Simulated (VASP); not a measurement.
Method: PBE GGA with D4 dispersion, VASP's PBE PAW potentials (set 64) (plane waves; VASP).

VASP input:

**INCAR**
```
SYSTEM = PbSe
PREC = Accurate
ENCUT = 520
EDIFF = 1E-6
NELM = 100
ALGO = Normal
LREAL = .FALSE.
LASPH = .TRUE.
ISMEAR = 0
SIGMA = 0.05
GGA = PE
IVDW = 13
LMAXMIX = 4
LWAVE = .FALSE.
LCHARG = .FALSE.
IBRION = 2
ISIF = 3
NSW = 60
EDIFFG = -0.01
```

**KPOINTS**
```
K-points
0
gamma
7 7 7
0 0 0
```

File POSCAR:
```
PbSe
1
    0.0000000000     3.0600000000     3.0600000000
    3.0600000000     0.0000000000     3.0600000000
    3.0600000000     3.0600000000     0.0000000000
Pb Se
1 1
Direct
  0.0000000000   0.0000000000   0.0000000000
  0.5000000000   0.5000000000   0.5000000000
```

POTCAR, in this order: Pb_d Se (PBE.64 set). Program: vasp_std.

What VASP printed:

File OUTCAR:
```
 ion  position               nearest neighbor table
   1  0.000  0.000  0.000-   2 3.06   2 3.06   2 3.06   2 3.06   2 3.06   2 3.06
   2  0.500  0.500  0.500-   1 3.06   1 3.06   1 3.06   1 3.06   1 3.06   1 3.06
  LATTYP: Found a face centered cubic cell.
 ALAT       =     6.1200000000
 Subroutine PRICEL returns:
 Original cell was already a primitive cell.
 Subroutine GETGRP returns: Found 48 space group operations
The static configuration has the point symmetry O_h .
The dynamic configuration has the point symmetry O_h .
 Subroutine INISYM returns: Found 48 space group operations
 Subroutine IBZKPT returns following result:
 Found     20 irreducible k-points:

 Following reciprocal coordinates:
            Coordinates               Weight
  0.000000  0.000000  0.000000      1.000000
  0.142857  0.000000  0.000000      8.000000
  0.285714  0.000000  0.000000      8.000000
  0.428571  0.000000  0.000000      8.000000
  0.142857  0.142857  0.000000      6.000000
  0.285714  0.142857  0.000000     24.000000
  0.428571  0.142857  0.000000     24.000000
 -0.428571  0.142857  0.000000     24.000000
 -0.285714  0.142857  0.000000     24.000000
 -0.142857  0.142857  0.000000     12.000000
  0.285714  0.285714  0.000000      6.000000
  0.428571  0.285714  0.000000     24.000000
 -0.428571  0.285714  0.000000     24.000000
 -0.285714  0.285714  0.000000     12.000000
  0.428571  0.428571  0.000000      6.000000
 -0.428571  0.428571  0.000000     12.000000
  0.428571  0.285714  0.142857     24.000000
 -0.428571  0.285714  0.142857     48.000000
 -0.428571  0.428571  0.142857     24.000000
 -0.285714  0.428571  0.142857     24.000000
   k-points           NKPTS =     20   k-points in BZ     NKDIM =     20   number of bands    NBANDS=     14
   number of dos      NEDOS =    301   number of ions     NIONS =      2
   total plane-waves  NPLWV =  32768
   dimension x,y,z NGX =    32 NGY =   32 NGZ =   32
   dimension x,y,z NGXF=    64 NGYF=   64 NGZF=   64
   ions per type =               1   1
   PREC   = accura    normal or accurate (medium, high low for compatibility)
   ISTART =      0    job   : 0-new  1-cont  2-samecut
   ICHARG =      2    charge: 1-file 2-atom 10-const
   ISPIN  =      1    spin polarized calculation?
   LNONCOLLINEAR =      F non collinear calculations
   LSORBIT =      F    spin-orbit coupling
   INIWAV =      1    electr: 0-lowe 1-rand  2-diag
   ENCUT  =  520.0 eV  38.22 Ry    6.18 a.u.   8.05  8.05  8.05*2*pi/ulx,y,z
   NELM   =    100;   NELMIN=  2; NELMDL= -5     # of ELM steps
   EDIFF  = 0.1E-05   stopping-criterion for ELM
   LREAL  =      F    real-space projection
   NLSPLINE    = F    spline interpolate recip. space projectors
   LMAXMIX     =    4 max onsite mixed and CHGCAR
   VOSKOWN=      0    Vosko Wilk Nusair interpolation
   EDIFFG = -.1E-01   stopping-criterion for IOM
   NSW    =     60    number of steps for IOM
   NBLOCK =      1;   KBLOCK =     60    inner block; outer block
   IBRION =      2    ionic relax: 0-MD 1-quasi-New 2-CG
   NFREE  =      1    steps in history (QN), initial steepest desc. (CG)
   ISIF   =      3    stress and relaxation
   ISYM   =      2    0-nonsym 1-usesym 2-fastsym
   TEIN   =    0.0    initial temperature
   TEBEG  =    0.0;   TEEND  =   0.0 temperature during run
   SMASS  =  -3.00    Nose mass-parameter (am)
   PSTRESS=    0.0 pullay stress
   NELECT =      20.0000    total number of electrons
   EFERMI =   0.00;   METHOD = LEGACY
   ISMEAR =     0;   SIGMA  =   0.05  broadening in eV -4-tet -1-fermi 0-gaus
   IALGO  =     38    algorithm
   LDIAG  =      T    sub-space diagonalisation (order eigenvalues)
   IMIX   =      4    mixing-type and parameters
     AMIX     =   0.40;   BMIX     =  1.00
     AMIX_MAG =   1.60;   BMIX_MAG =  1.00
...
```

### OSZICAR
```
       N       E                     dE             d eps       ncg     rms          rms(c)
DAV:   1     0.158335946570E+03    0.15834E+03   -0.95561E+03   560   0.144E+03
DAV:   2     0.380310984422E+01   -0.15453E+03   -0.15161E+03   596   0.351E+02
DAV:   3    -0.819679528655E+01   -0.12000E+02   -0.11887E+02   728   0.104E+02
DAV:   4    -0.845770847455E+01   -0.26091E+00   -0.26083E+00   616   0.188E+01
DAV:   5    -0.846663282944E+01   -0.89244E-02   -0.89243E-02   760   0.334E+00    0.278E+00
DAV:   6    -0.818108419310E+01    0.28555E+00   -0.75646E-01   788   0.696E+00    0.158E+00
DAV:   7    -0.817652201373E+01    0.45622E-02   -0.12739E-01   624   0.202E+00    0.864E-01
DAV:   8    -0.817989672986E+01   -0.33747E-02   -0.13692E-02   608   0.154E+00    0.160E-01
DAV:   9    -0.817945807566E+01    0.43865E-03   -0.25990E-03   828   0.601E-01    0.536E-02
DAV:  10    -0.817953589797E+01   -0.77822E-04   -0.21231E-04   596   0.109E-01    0.199E-02
DAV:  11    -0.817954221203E+01   -0.63141E-05   -0.74681E-05   742   0.100E-01    0.607E-03
DAV:  12    -0.817954238747E+01   -0.17544E-06   -0.44846E-06   692   0.168E-02
   1 F= -.89783709E+01 E0= -.89783709E+01  d E =-.897837E+01
       N       E                     dE             d eps       ncg     rms          rms(c)
DAV:   1    -0.819417590520E+01   -0.14634E-01   -0.29233E-01   686   0.100E+01    0.508E-01
DAV:   2    -0.818643708455E+01    0.77388E-02   -0.15687E-02   686   0.234E+00    0.189E-01
DAV:   3    -0.818511473549E+01    0.13223E-02   -0.59454E-03   686   0.134E+00    0.346E-02
DAV:   4    -0.818511940532E+01   -0.46698E-05   -0.13779E-04   572   0.133E-01    0.128E-02
DAV:   5    -0.818511710609E+01    0.22992E-05   -0.21870E-05   720   0.714E-02    0.627E-03
DAV:   6    -0.818511674502E+01    0.36107E-06   -0.16128E-06   304   0.246E-02
   2 F= -.89786202E+01 E0= -.89786202E+01  d E =-.249320E-03
       N       E                     dE             d eps       ncg     rms          rms(c)
DAV:   1    -0.818442149145E+01    0.69561E-03   -0.13542E-02   686   0.213E+00    0.110E-01
DAV:   2    -0.818405560261E+01    0.36589E-03   -0.73793E-04   692   0.509E-01    0.408E-02
DAV:   3    -0.818399541012E+01    0.60192E-04   -0.27543E-04   680   0.289E-01    0.756E-03
DAV:   4    -0.818399805324E+01   -0.26431E-05   -0.63838E-06   566   0.281E-02    0.277E-03
DAV:   5    -0.818399872471E+01   -0.67147E-06   -0.73550E-07   280   0.141E-02
   3 F= -.89786436E+01 E0= -.89786436E+01  d E =-.272674E-03
```

### OUTCAR
```
------------------------ aborting loop because EDIFF is reached ----------------------------------------
  Edisp (eV):   -0.79464
  FORCE on cell =-STRESS in cart. coord.  units (eV):
  Direction    XX          YY          ZZ          XY          YZ          ZX
  --------------------------------------------------------------------------------------
  Total      -0.00157    -0.00157    -0.00157    -0.00000     0.00000     0.00000
  in kB      -0.04364    -0.04364    -0.04364    -0.00000     0.00000     0.00000
  external pressure =       -0.04 kB  Pullay stress =        0.00 kB
  volume of cell :       57.62
      direct lattice vectors                 reciprocal lattice vectors
     0.000000000  3.065656655  3.065656655    -0.163097195  0.163097195  0.163097195
     3.065656655  0.000000000  3.065656655     0.163097195 -0.163097195  0.163097195
     3.065656655  3.065656655  0.000000000     0.163097195  0.163097195 -0.163097195
  FREE ENERGIE OF THE ION-ELECTRON SYSTEM (eV)
  ---------------------------------------------------
  free  energy   TOTEN  =        -8.9786435681 eV

  energy  without entropy=       -8.9786435681  energy(sigma->0) =       -8.97864357

 reached required accuracy - stopping structural energy minimisation
```
(Selected blocks of OUTCAR.)

File CONTCAR:
```
PbSe
   1.00000000000000
     0.0000000000000000    3.0656566552068765    3.0656566552068765
     3.0656566552068765    0.0000000000000000    3.0656566552068765
     3.0656566552068765    3.0656566552068765    0.0000000000000000
  Pb              Se
     1     1
Direct
     0.0000000000000000    0.0000000000000000    0.0000000000000000
     0.5000000000000000    0.5000000000000000    0.5000000000000000
```

The compound is PbSe in the rock salt structure. This run relaxes it. Symmetry was kept, so distortions that lower it aren't found.
